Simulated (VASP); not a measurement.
# CsCuO3 (Pm-3m) in VASP: single point with r2SCAN

Aim: the single point of CsCuO3 with r2SCAN.

Program: VASP 6.6.1. These are calculated values, not measurements. Logs are shortened: lines on timing, memory, paths and dates and some standing lists are left out, and cuts for length are marked.

## 1. The cell of the first run

The structure is cubic, space group Pm-3m (No. 221). The conventional cell has a = 4.119 Å, b = 4.119 Å, c = 4.119 Å, α = 90.00°, β = 90.00°, γ = 90.00°. Cs (site symmetry m-3m) has 12 O at 2.91 Å and 8 Cu at 3.57 Å within 3.8 Å. Cu (site symmetry m-3m) has 6 O at 2.06 Å within 2.7 Å. O (site symmetry 4/mmm) has 2 Cu at 2.06 Å within 2.7 Å. Within 2.7 Å of O (site symmetry 4/mmm) lie 2 Cu at 2.06 Å.

## 2. Single point, r2SCAN

POSCAR reads:

```
CsCuO3
1.0
    4.1193218900      0.0000000000      0.0000000000
    0.0000000000      4.1193218900      0.0000000000
    0.0000000000      0.0000000000      8.2386437900
Cs Cu O
2 2 6
Direct
    0.5000000000      0.5000000000      0.2500000000
    0.5000000000      0.5000000000      0.7500000000
    0.0000000000      0.0000000000      0.0000000000
    0.0000000000      0.0000000000      0.5000000000
    0.5000000000      0.0000000000      0.0000000000
    0.5000000000      0.0000000000      0.5000000000
    0.0000000000      0.5000000000      0.0000000000
    0.0000000000      0.5000000000      0.5000000000
    0.0000000000      0.0000000000      0.2500000000
    0.0000000000      0.0000000000      0.7500000000
```

INCAR.step1 reads:

```
PREC = Accurate ; ENCUT = 520
ISMEAR = -5 ; SIGMA = 0.1
LREAL = F ; LASPH = T
NELM = 100 ; LMAXMIX = 4
GGA = PE ; ALGO = Normal
EDIFF = 1E-4 ; LWAVE = T
LCHARG = F
```

INCAR.step2 reads:

```
PREC = Accurate ; ENCUT = 520
EDIFF = 1E-6 ; ISMEAR = -1
SIGMA = 0.1 ; LREAL = F
LASPH = T ; NELM = 100
ALGO = Normal ; ISIF = 2
LWAVE = F ; LCHARG = F
LMAXMIX = 4 ; METAGGA = R2SCAN
LMIXTAU = T ; LORBIT = 10
ISTART = 1
```

KPOINTS reads:

```
Automatic mesh
0
Gamma
  6 6 3
```

Potentials or basis: VASP PAW PBE potentials, release 64 (Cs_sv, Cu, O).

Launch:

```console
$ cat potpaw_PBE.64/Cs_sv/POTCAR potpaw_PBE.64/Cu/POTCAR potpaw_PBE.64/O/POTCAR > POTCAR
$ cp INCAR.step1 INCAR
$ mpirun -np 1 vasp_std > vasp.out
$ cp INCAR.step2 INCAR
$ mpirun -np 1 vasp_std > vasp.out
```

OUTCAR:

```text
PREC = Accurate
   ENCUT = 520
   EDIFF = 1E-6
   ISMEAR = -1
   LREAL = F
   LASPH = T
   NELM = 100
   ISIF = 2
   METAGGA = R2SCAN
   LORBIT = 10
   ISTART = 1

 ion  position               nearest neighbor table
   1  0.500  0.500  0.250-
   2  0.500  0.500  0.750-
   3  0.000  0.000  0.000-   5 2.06   7 2.06   7 2.06   5 2.06   9 2.06  10 2.06
   4  0.000  0.000  0.500-   6 2.06   8 2.06   8 2.06   6 2.06   9 2.06  10 2.06
   5  0.500  0.000  0.000-   3 2.06   3 2.06
   6  0.500  0.000  0.500-   4 2.06   4 2.06
   7  0.000  0.500  0.000-   3 2.06   3 2.06
   8  0.000  0.500  0.500-   4 2.06   4 2.06
   9  0.000  0.000  0.250-   3 2.06   4 2.06
  10  0.000  0.000  0.750-   3 2.06   4 2.06

  LATTYP: Found a simple tetragonal cell.
 ALAT       =     4.1193218900
 C/A-ratio  =     2.0000000024

  Lattice vectors:

 A1 = (   4.1193218900,   0.0000000000,   0.0000000000)
 A2 = (   0.0000000000,   4.1193218900,   0.0000000000)
 A3 = (   0.0000000000,   0.0000000000,   8.2386437900)

Analysis of symmetry for initial positions (statically):
=====================================================================
 Subroutine PRICEL returns following result:

  LATTYP: Found a simple cubic cell.
 ALAT       =     4.1193218900

  Lattice vectors:

 A1 = (   4.1193218900,   0.0000000000,   0.0000000000)
 A2 = (   0.0000000000,   4.1193218900,   0.0000000000)
 A3 = (   0.0000000000,   0.0000000000,   4.1193218950)

   2 primitive cells build up your supercell.

 Routine SETGRP: Setting up the symmetry group for a
 simple tetragonal supercell.

 Subroutine GETGRP returns: Found 16 space group operations
 (whereof 16 operations were pure point group operations)
 out of a pool of 16 trial point group operations.

The static configuration has the point symmetry D_4h.

Analysis of symmetry for dynamics (positions and initial velocities):
=====================================================================
 Subroutine PRICEL returns following result:

  LATTYP: Found a simple cubic cell.
 ALAT       =     4.1193218900

  Lattice vectors:

 A1 = (   4.1193218900,   0.0000000000,   0.0000000000)
 A2 = (   0.0000000000,   4.1193218900,   0.0000000000)
 A3 = (   0.0000000000,   0.0000000000,   4.1193218950)

   2 primitive cells build up your supercell.

 Routine SETGRP: Setting up the symmetry group for a
 simple tetragonal supercell.

 Subroutine GETGRP returns: Found 16 space group operations
 (whereof 16 operations were pure point group operations)
 out of a pool of 16 trial point group operations.

The dynamic configuration has the point symmetry D_4h.

 Subroutine INISYM returns: Found 16 space group operations
 (whereof 16 operations are pure point group operations),
 and found     2 'primitive' translations

----------------------------------------------------------------------------------------

                                     Primitive cell

  volume of cell :      69.9000

  direct lattice vectors                    reciprocal lattice vectors
     4.119321890  0.000000000  0.000000000     0.242758402  0.000000000  0.000000000
     0.000000000  4.119321890  0.000000000     0.000000000  0.242758402  0.000000000
     0.000000000  0.000000000  4.119321895     0.000000000  0.000000000  0.242758402

  length of vectors
     4.119321890  4.119321890  4.119321895     0.242758402  0.242758402  0.242758402

  position of ions in fractional coordinates (direct lattice)
     0.500000000  0.500000000  0.500000000
     0.000000000  0.000000000  0.000000000
     0.500000000  0.000000000  0.000000000
     0.000000000  0.500000000  0.000000000
     0.000000000  0.000000000  0.500000000

  ion indices of the primitive-cell ions
   primitive index   ion index
                 1           1
                 2           3
                 3           5
                 4           7
                 5           9

----------------------------------------------------------------------------------------

 KPOINTS: Automatic mesh

Automatic generation of k-mesh.
 Grid dimensions read from file:
 generate k-points for:    6    6    3

 Generating k-lattice:

  Cartesian coordinates                     Fractional coordinates (reciprocal lattice)
     0.040459734  0.000000000  0.000000000     0.166666667  0.000000000  0.000000000
     0.000000000  0.040459734  0.000000000     0.000000000  0.166666667  0.000000000
     0.000000000  0.000000000  0.040459734     0.000000000  0.000000000  0.333333333

  Length of vectors
     0.040459734  0.040459734  0.040459734

  Shift w.r.t. Gamma in fractional coordinates (k-lattice)
     0.000000000  0.000000000  0.000000000

 Subroutine IBZKPT returns following result:
 ===========================================

 Found     20 irreducible k-points:

 Following reciprocal coordinates:
            Coordinates               Weight
  0.000000  0.000000  0.000000      1.000000
  0.166667  0.000000  0.000000      4.000000
  0.333333  0.000000  0.000000      4.000000
  0.500000  0.000000  0.000000      2.000000
  0.166667  0.166667  0.000000      4.000000
  0.333333  0.166667  0.000000      8.000000
[... 12 lines left out ...]
  0.500000  0.333333  0.333333      8.000000
  0.500000  0.500000  0.333333      2.000000
   k-points           NKPTS =     20   k-points in BZ     NKDIM =     20   number of bands    NBANDS=     45
   number of dos      NEDOS =    301   number of ions     NIONS =     10
   total plane-waves  NPLWV =  65536
   dimension x,y,z NGX =    32 NGY =   32 NGZ =   64
   dimension x,y,z NGXF=    64 NGYF=   64 NGZF=  128
   ions per type =               2   2   6
   NGX,Y,Z   is equivalent  to a cutoff of  12.91, 12.91, 12.91 a.u.
   NGXF,Y,Z  is equivalent  to a cutoff of  25.83, 25.83, 25.83 a.u.
 SYSTEM =  unknown system
   PREC   = accura    normal or accurate (medium, high low for compatibility)
   ISTART =      1    job   : 0-new  1-cont  2-samecut
   ICHARG =      0    charge: 1-file 2-atom 10-const
   ISPIN  =      1    spin polarized calculation?
   LNONCOLLINEAR =      F non collinear calculations
   LSORBIT =      F    spin-orbit coupling
   LASPH  =      T    aspherical Exc in radial PAW
   ENCUT  =  520.0 eV  38.22 Ry    6.18 a.u.   7.66  7.66 15.32*2*pi/ulx,y,z
   NELM   =    100;   NELMIN=  2; NELMDL=  0     # of ELM steps
   EDIFF  = 0.1E-05   stopping-criterion for ELM
   LREAL  =      F    real-space projection
   EDIFFG = 0.1E-04   stopping-criterion for IOM
   NSW    =      0    number of steps for IOM
   IBRION =     -1    ionic relax: 0-MD 1-quasi-New 2-CG
   NFREE  =      0    steps in history (QN), initial steepest desc. (CG)
   ISIF   =      2    stress and relaxation
   ISYM   =      2    0-nonsym 1-usesym 2-fastsym
   POTIM  = 0.5000    time-step for ionic-motion
   TEBEG  =    0.0;   TEEND  =   0.0 temperature during run
   PSTRESS=    0.0 pullay stress
   NELECT =      76.0000    total number of electrons
   NUPDOWN=      -1.0000    fix difference up-down
   EMIN   =  10.00;   EMAX   =-10.00  energy-range for DOS
   EFERMI =   0.00;   METHOD = LEGACY
   ISMEAR =    -1;   SIGMA  =   0.10  broadening in eV -4-tet -1-fermi 0-gaus
   EFERMI_NEDOS =   21; number of points for ismear=-14 and -15
   IALGO  =     38    algorithm
   IMIX   =      4    mixing-type and parameters
     AMIX     =   0.40;   BMIX     =  1.00
     AMIX_MAG =   1.60;   BMIX_MAG =  1.00
  volume/ion in A,a.u.               =      13.98        94.34
  Fermi-wavevector in a.u.,A,eV,Ry     =   1.336114  2.524890 24.289142  1.785202
  Thomas-Fermi vector in A             =   2.464766
   LORBIT       =     10    0 simple, 1 ext, 2 COOP (PROOUT), +10 PAW based schemes
   METAGGA = R2SCAN    functional components
   LHFCALC =     F    Hartree Fock is set to
   AEXX    =    0.0000 exact exchange contribution
   IVDW    =     0    specifies the selected vdW correction
   LEPSILON=     F    determine dielectric tensor
   LRPA    =     F    only Hartree local field effects (RPA)
 non-spin polarized calculation
  energy-cutoff  :      520.00
  volume of cell :      139.80
 maximum number of plane-waves:      3812
 NGX is ok and might be reduce to    32
   NGX = 15   NGY = 15   NGZ = 31

 number of electron      75.9999990 magnetization

 Free energy of the ion-electron system (eV)
  ---------------------------------------------------
  ext. energy  EPLUGINS =         0.00000000
  ---------------------------------------------------
  free energy    TOTEN  =      -109.06089108 eV

  energy without entropy =     -108.52308912  energy(sigma->0) =     -108.79199010

 E-fermi :   1.1863     XC(G=0): -11.3826

 val. band max:        1.1820205065   @ k =   0.5000   0.0000   0.0000
 cond. band min:       1.1913293034   @ k =   0.5000   0.5000   0.3333
 fundamental gap:      0.0093087968
 Fermi energy:         1.1862544820

 k-point     1 :       0.0000    0.0000    0.0000
  band No.  band energies     occupation
      1     -18.2883      2.00000
      2     -17.7189      2.00000
      3     -16.5327      2.00000
      4     -15.8168      2.00000
      5     -15.6964      2.00000
      6     -15.6964      2.00000
[... 37 lines left out ...]
     44       9.2379      0.00000
     45       9.2379      0.00000
[... 871 lines left out ...]
      5     -15.9762      2.00000
      6     -15.9727      2.00000
[... 37 lines left out ...]
     44      10.7535      0.00000
     45      10.7539      0.00000

------------------------ aborting loop because EDIFF is reached ----------------------------------------

  FORCE on cell =-STRESS in cart. coord.  units (eV):
  Direction    XX          YY          ZZ          XY          YZ          ZX
  --------------------------------------------------------------------------------------
  -------------------------------------------------------------------------------------
  Total       -5.4194554     -5.4194554     -5.4187866      0.0000000      0.0000000      0.0000000
  in kB      -62.1096440    -62.1096440    -62.1019796      0.0000000      0.0000000      0.0000000
  external PRESSURE =     -62.1070892 kB  Pullay stress =       0.0000000 kB

 VOLUME and BASIS-vectors are now :
 -----------------------------------------------------------------------------
  energy-cutoff  :      520.00
  volume of cell :      139.80
      direct lattice vectors                 reciprocal lattice vectors
     4.119321890  0.000000000  0.000000000     0.242758402  0.000000000  0.000000000
     0.000000000  4.119321890  0.000000000     0.000000000  0.242758402  0.000000000
     0.000000000  0.000000000  8.238643790     0.000000000  0.000000000  0.121379201

 POSITION                                       TOTAL-FORCE (eV/Angst)
 -----------------------------------------------------------------------------------
      2.05966      2.05966      2.05966         0.000000     -0.000000     -0.000000
      2.05966      2.05966      6.17898         0.000000     -0.000000     -0.000000
      0.00000      0.00000      0.00000         0.000000      0.000000      0.000000
      0.00000      0.00000      4.11932         0.000000      0.000000      0.000000
      2.05966      0.00000      0.00000         0.000000      0.000000      0.000000
      2.05966      0.00000      4.11932         0.000000      0.000000      0.000000
      0.00000      2.05966      0.00000        -0.000000      0.000000      0.000000
      0.00000      2.05966      4.11932        -0.000000      0.000000      0.000000
      0.00000      0.00000      2.05966         0.000000     -0.000000      0.000000
      0.00000      0.00000      6.17898        -0.000000     -0.000000      0.000000
 -----------------------------------------------------------------------------------
    total drift:                                0.000000      0.000000      0.000000

  FREE ENERGIE OF THE ION-ELECTRON SYSTEM (eV)
  ---------------------------------------------------
  free  energy   TOTEN  =      -109.0608910772 eV

  energy  without entropy=     -108.5230891152  energy(sigma->0) =     -108.79199010

 total charge

# of ion       s       p       d       tot
------------------------------------------
    1        1.868   4.645   0.086   6.600
    2        1.868   4.645   0.086   6.600
    3        0.334   0.383   8.944   9.661
    4        0.334   0.383   8.944   9.661
    5        1.595   3.239   0.000   4.833
    6        1.595   3.239   0.000   4.833
    7        1.595   3.239   0.000   4.833
    8        1.595   3.239   0.000   4.833
    9        1.595   3.239   0.000   4.833
   10        1.595   3.239   0.000   4.833
--------------------------------------------------
tot         13.972  29.489  18.060  61.521
```

Wall time 6.5 min (1 thread of Intel Xeon Platinum 8488C (Sapphire Rapids), shared host); peak memory 0.33 GiB.

Results:

| Property | Result |
| --- | --- |
| Free energy | -109.0609 eV |
| Pressure | -6.2 GPa |
| Band gap on the k mesh | zero (bands 38 and 39 overlap by 0.44 eV) |
| Valence electrons inside the program's atomic spheres | Cs 6.60; Cu 9.66; O 4.83 |

Caveat: the cell stands under tension; the PAW data sets were made with another functional, which shifts forces and pressure a little; spin-orbit coupling is left out, which moves the levels of the heavy elements; semilocal functionals often make such compounds metallic where correlation or magnetic order opens a gap, which also shifts bond lengths. With open d or f shells a metallic result of r2SCAN can be an artefact of self-interaction; +U or a hybrid may open a gap.
